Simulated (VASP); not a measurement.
OSZICAR of a VASP run on Ge62Sb:

File OSZICAR:
```
...
RMM:   7    -0.273298534758E+03   -0.77257E-05   -0.11445E-04   564   0.169E-02    0.891E-03
RMM:   8    -0.273298537108E+03   -0.23501E-05   -0.20140E-05   412   0.801E-03
   2 F= -.27329854E+03 E0= -.27326723E+03  d E =-.394987E+00  mag=     3.0000
       N       E                     dE             d eps       ncg     rms          rms(c)
DAV:   1    -0.273333246882E+03   -0.34712E-01   -0.43232E+00   696   0.350E+00    0.915E-01
RMM:   2    -0.273359393783E+03   -0.26147E-01   -0.29425E-01   640   0.885E-01    0.275E-01
RMM:   3    -0.273364447772E+03   -0.50540E-02   -0.48644E-02   667   0.359E-01    0.111E-01
RMM:   4    -0.273365089872E+03   -0.64210E-03   -0.74785E-03   693   0.136E-01    0.817E-02
RMM:   5    -0.273365113848E+03   -0.23975E-04   -0.92411E-04   649   0.574E-02    0.289E-02
RMM:   6    -0.273365142935E+03   -0.29088E-04   -0.26634E-04   675   0.278E-02    0.128E-02
RMM:   7    -0.273365144600E+03   -0.16645E-05   -0.50439E-05   503   0.124E-02
   3 F= -.27336514E+03 E0= -.27333709E+03  d E =-.461595E+00  mag=     3.0000
       N       E                     dE             d eps       ncg     rms          rms(c)
DAV:   1    -0.273365395333E+03   -0.25240E-03   -0.18072E-02   720   0.231E-01    0.604E-02
RMM:   2    -0.273365498612E+03   -0.10328E-03   -0.11706E-03   640   0.555E-02    0.168E-02
RMM:   3    -0.273365518409E+03   -0.19797E-04   -0.18168E-04   601   0.223E-02    0.685E-03
RMM:   4    -0.273365521242E+03   -0.28327E-05   -0.29385E-05   420   0.849E-03
   4 F= -.27336552E+03 E0= -.27333726E+03  d E =-.461972E+00  mag=     3.0000
       N       E                     dE             d eps       ncg     rms          rms(c)
DAV:   1    -0.273408647392E+03   -0.43129E-01   -0.10686E+00   672   0.185E+00    0.342E-01
RMM:   2    -0.273415090321E+03   -0.64429E-02   -0.73936E-02   640   0.462E-01    0.111E-01
RMM:   3    -0.273416287156E+03   -0.11968E-02   -0.11266E-02   674   0.183E-01    0.596E-02
RMM:   4    -0.273416375855E+03   -0.88699E-04   -0.16247E-03   657   0.701E-02    0.293E-02
RMM:   5    -0.273416407005E+03   -0.31150E-04   -0.37225E-04   682   0.325E-02    0.168E-02
RMM:   6    -0.273416410280E+03   -0.32752E-05   -0.61703E-05   490   0.135E-02
   5 F= -.27341641E+03 E0= -.27338908E+03  d E =-.508890E-01  mag=     3.0000
       N       E                     dE             d eps       ncg     rms          rms(c)
DAV:   1    -0.273427184083E+03   -0.10777E-01   -0.13268E+00   672   0.207E+00    0.378E-01
RMM:   2    -0.273435224422E+03   -0.80403E-02   -0.92117E-02   640   0.520E-01    0.123E-01
RMM:   3    -0.273436713356E+03   -0.14889E-02   -0.14053E-02   677   0.207E-01    0.669E-02
RMM:   4    -0.273436821823E+03   -0.10847E-03   -0.19936E-03   653   0.790E-02    0.326E-02
RMM:   5    -0.273436863791E+03   -0.41969E-04   -0.48097E-04   690   0.369E-02    0.190E-02
RMM:   6    -0.273436867594E+03   -0.38030E-05   -0.75566E-05   506   0.150E-02
   6 F= -.27343687E+03 E0= -.27341050E+03  d E =-.713464E-01  mag=     3.0000
       N       E                     dE             d eps       ncg     rms          rms(c)
DAV:   1    -0.273454644351E+03   -0.17781E-01   -0.58206E-01   672   0.136E+00    0.205E-01
RMM:   2    -0.273457711636E+03   -0.30673E-02   -0.35969E-02   640   0.321E-01    0.715E-02
RMM:   3    -0.273458344896E+03   -0.63326E-03   -0.56631E-03   677   0.129E-01    0.447E-02
RMM:   4    -0.273458396765E+03   -0.51870E-04   -0.82019E-04   659   0.489E-02    0.249E-02
RMM:   5    -0.273458407988E+03   -0.11223E-04   -0.16962E-04   652   0.227E-02    0.121E-02
RMM:   6    -0.273458409651E+03   -0.16629E-05   -0.31775E-05   440   0.987E-03
   7 F= -.27345841E+03 E0= -.27343329E+03  d E =-.215421E-01  mag=     3.0000
       N       E                     dE             d eps       ncg     rms          rms(c)
DAV:   1    -0.273460237432E+03   -0.18294E-02   -0.17591E+00   640   0.237E+00    0.356E-01
RMM:   2    -0.273469605940E+03   -0.93685E-02   -0.10971E-01   640   0.560E-01    0.125E-01
RMM:   3    -0.273471558023E+03   -0.19521E-02   -0.17362E-02   679   0.225E-01    0.788E-02
RMM:   4    -0.273471712408E+03   -0.15438E-03   -0.24233E-03   655   0.850E-02    0.431E-02
RMM:   5    -0.273471755762E+03   -0.43354E-04   -0.55359E-04   674   0.404E-02    0.213E-02
RMM:   6    -0.273471762268E+03   -0.65058E-05   -0.10309E-04   546   0.171E-02    0.143E-02
RMM:   7    -0.273471761723E+03    0.54501E-06   -0.19599E-05   412   0.782E-03
   8 F= -.27347176E+03 E0= -.27344861E+03  d E =-.348941E-01  mag=     3.0000
       N       E                     dE             d eps       ncg     rms          rms(c)
DAV:   1    -0.273483576653E+03   -0.11814E-01   -0.68349E-01   688   0.145E+00    0.191E-01
RMM:   2    -0.273486650109E+03   -0.30735E-02   -0.36318E-02   640   0.311E-01    0.701E-02
RMM:   3    -0.273487354027E+03   -0.70392E-03   -0.61158E-03   692   0.127E-01    0.465E-02
RMM:   4    -0.273487408596E+03   -0.54570E-04   -0.72960E-04   650   0.470E-02    0.267E-02
RMM:   5    -0.273487421631E+03   -0.13034E-04   -0.17694E-04   647   0.229E-02    0.131E-02
RMM:   6    -0.273487423710E+03   -0.20789E-05   -0.31840E-05   437   0.975E-03
   9 F= -.27348742E+03 E0= -.27346562E+03  d E =-.156620E-01  mag=     3.0000
       N       E                     dE             d eps       ncg     rms          rms(c)
DAV:   1    -0.273479798630E+03    0.76230E-02   -0.26321E+00   640   0.285E+00    0.380E-01
RMM:   2    -0.273491989493E+03   -0.12191E-01   -0.14313E-01   640   0.617E-01    0.139E-01
RMM:   3    -0.273494763574E+03   -0.27741E-02   -0.24047E-02   699   0.251E-01    0.941E-02
RMM:   4    -0.273494973003E+03   -0.20943E-03   -0.27780E-03   647   0.925E-02    0.528E-02
RMM:   5    -0.273495034264E+03   -0.61261E-04   -0.69571E-04   670   0.451E-02    0.269E-02
RMM:   6    -0.273495045523E+03   -0.11259E-04   -0.13090E-04   586   0.193E-02    0.152E-02
RMM:   7    -0.273495045589E+03   -0.66921E-07   -0.24512E-05   423   0.904E-03
  10 F= -.27349505E+03 E0= -.27347526E+03  d E =-.232839E-01  mag=     3.0000
       N       E                     dE             d eps       ncg     rms          rms(c)
DAV:   1    -0.273494727282E+03    0.31824E-03   -0.21557E-01   688   0.814E-01    0.108E-01
RMM:   2    -0.273495705759E+03   -0.97848E-03   -0.11408E-02   640   0.174E-01    0.399E-02
RMM:   3    -0.273495927885E+03   -0.22213E-03   -0.18888E-03   692   0.712E-02    0.250E-02
RMM:   4    -0.273495952715E+03   -0.24830E-04   -0.24821E-04   639   0.265E-02    0.145E-02
RMM:   5    -0.273495959922E+03   -0.72079E-05   -0.56507E-05   485   0.130E-02
  11 F= -.27349596E+03 E0= -.27347567E+03  d E =-.241982E-01  mag=     3.0000
       N       E                     dE             d eps       ncg     rms          rms(c)
DAV:   1    -0.273503547906E+03   -0.75952E-02   -0.47431E-01   672   0.123E+00    0.191E-01
RMM:   2    -0.273506123791E+03   -0.25759E-02   -0.29447E-02   640   0.296E-01    0.670E-02
RMM:   3    -0.273506638072E+03   -0.51428E-03   -0.47061E-03   674   0.117E-01    0.398E-02
RMM:   4    -0.273506673369E+03   -0.35297E-04   -0.61867E-04   651   0.443E-02    0.197E-02
RMM:   5    -0.273506685791E+03   -0.12422E-04   -0.14765E-04   624   0.204E-02    0.115E-02
RMM:   6    -0.273506686651E+03   -0.86042E-06   -0.22496E-05   422   0.825E-03
  12 F= -.27350669E+03 E0= -.27348711E+03  d E =-.107267E-01  mag=     3.0000
       N       E                     dE             d eps       ncg     rms          rms(c)
DAV:   1    -0.273507493894E+03   -0.80810E-03   -0.35377E-01   704   0.106E+00    0.166E-01
RMM:   2    -0.273509439413E+03   -0.19455E-02   -0.22187E-02   640   0.257E-01    0.585E-02
RMM:   3    -0.273509831135E+03   -0.39172E-03   -0.35851E-03   678   0.102E-01    0.354E-02
RMM:   4    -0.273509857630E+03   -0.26495E-04   -0.46874E-04   650   0.386E-02    0.175E-02
RMM:   5    -0.273509867060E+03   -0.94306E-05   -0.11281E-04   577   0.179E-02    0.102E-02
RMM:   6    -0.273509867766E+03   -0.70545E-06   -0.18684E-05   413   0.735E-03
  13 F= -.27350987E+03 E0= -.27349086E+03  d E =-.139078E-01  mag=     3.0000
       N       E                     dE             d eps       ncg     rms          rms(c)
DAV:   1    -0.273512179800E+03   -0.23127E-02   -0.18043E-01   704   0.781E-01    0.131E-01
RMM:   2    -0.273513186558E+03   -0.10068E-02   -0.11640E-02   640   0.192E-01    0.454E-02
RMM:   3    -0.273513394616E+03   -0.20806E-03   -0.19096E-03   675   0.758E-02    0.276E-02
RMM:   4    -0.273513405762E+03   -0.11147E-04   -0.22787E-04   651   0.276E-02    0.133E-02
RMM:   5    -0.273513410368E+03   -0.46059E-05   -0.58817E-05   494   0.130E-02
  14 F= -.27351341E+03 E0= -.27349459E+03  d E =-.354260E-02  mag=     3.0000
       N       E                     dE             d eps       ncg     rms          rms(c)
DAV:   1    -0.273513561671E+03   -0.15591E-03   -0.23247E-02   704   0.280E-01    0.462E-02
RMM:   2    -0.273513695244E+03   -0.13357E-03   -0.15326E-03   640   0.696E-02    0.171E-02
RMM:   3    -0.273513723365E+03   -0.28121E-04   -0.25797E-04   674   0.277E-02    0.113E-02
RMM:   4    -0.273513724373E+03   -0.10082E-05   -0.30380E-05   438   0.102E-02
  15 F= -.27351372E+03 E0= -.27349496E+03  d E =-.385661E-02  mag=     3.0000
       N       E                     dE             d eps       ncg     rms          rms(c)
DAV:   1    -0.273514435771E+03   -0.71241E-03   -0.67968E-02   672   0.482E-01    0.816E-02
RMM:   2    -0.273514805538E+03   -0.36977E-03   -0.42425E-03   640   0.116E-01    0.280E-02
RMM:   3    -0.273514882263E+03   -0.76725E-04   -0.70081E-04   681   0.462E-02    0.170E-02
RMM:   4    -0.273514886758E+03   -0.44947E-05   -0.87299E-05   533   0.169E-02
  16 F= -.27351489E+03 E0= -.27349620E+03  d E =-.116238E-02  mag=     3.0000
```

Q: Which electronic solver shows in the log?

A: Both blocked Davidson (DAV) and RMM-DIIS (RMM) show: from the third ionic step on, where the log shows whole steps, each opens with one Davidson iteration and goes on with RMM-DIIS. The INCAR had ALGO = Fast.

Q: How was spin treated?

A: Collinear spin (ISPIN = 2): the summary line carries one mag value, 3.00 μB in the cell.

Q: Can the final energy be trusted as converged?

A: The calculation finished and met its thresholds. It stopped with EDIFF = 1E-5, NELM = 100, NSW = 70 and EDIFFG = -0.03 after 16 ionic steps (PBE GGA, plane waves, VASP's PBE PAW potentials (set 64)). The supercell is sampled at Γ alone, which is coarse: total energies, pressure and levels can be off, energies of defects by several tenths of an eV.

The cell is a supercell with a defect, built from Ge (diamond): Sb_Ge-vac_Ge. The total moment is imposed (NUPDOWN), so this need not be the lowest spin state.
